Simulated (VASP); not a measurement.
```
Mo
1.0
    3.16402     0.00000     0.00000
    0.00000     3.16402     0.00000
    0.00000     0.00000    24.55885
Mo
6
Direct
  0.50000   0.00000   0.33896
  0.00000   0.50000   0.40337
  0.50000   0.00000   0.46779
  0.00000   0.50000   0.53221
  0.50000   0.00000   0.59663
  0.00000   0.50000   0.66104
```

Level of theory: PBE GGA, VASP's PBE PAW potentials (set 64) (plane waves; VASP). Numerical set-up: PREC = Normal, EDIFF = 1E-5, 400 eV cut-off, 9×9×1 Γ-centred mesh, first-order Methfessel-Paxton smearing of 0.10 eV, potentials Mo_sv.

Q: The ions are relaxed. What does this cell relax into?

A: 
```
Mo
1.0
    3.16402     0.00000     0.00000
    0.00000     3.16402     0.00000
    0.00000     0.00000    24.55885
Mo
6
Direct
  0.50000   0.00000   0.34549
  0.00000   0.50000   0.40141
  0.50000   0.00000   0.46946
  0.00000   0.50000   0.53054
  0.50000   0.00000   0.59859
  0.00000   0.50000   0.65451
```

Q: How much energy does the relaxation gain?

A: The energy (σ→0) changes by -58.3 meV/atom, in 13 ionic steps.

| step | E(σ→0) (eV) | max force (eV/Å) | pressure (GPa) | volume (Å³) |
|---|---|---|---|---|
| 1 | -61.3207 | 1.649 | -5.08 | 245.86 |
| 2 | -61.6072 | 0.535 | -3.61 | 245.86 |
| 3 | -61.6249 | 0.623 | -3.01 | 245.86 |
| 4 | -61.6249 | 0.606 | -3.06 | 245.86 |
| 5 | -61.6551 | 0.237 | -2.66 | 245.86 |
| 6 | -61.6567 | 0.266 | -2.53 | 245.86 |
| 7 | -61.6637 | 0.143 | -2.41 | 245.86 |
| 8 | -61.6662 | 0.215 | -2.17 | 245.86 |
| 9 | -61.6669 | 0.198 | -2.23 | 245.86 |
| 10 | -61.6702 | 0.084 | -1.83 | 245.86 |
| 11 | -61.6702 | 0.054 | -1.90 | 245.86 |
| 12 | -61.6702 | 0.062 | -1.89 | 245.86 |
| 13 | -61.6704 | 0.017 | -1.83 | 245.86 |

The cell is a thin slab with vacuum, built from Mo (bcc): (100) face.
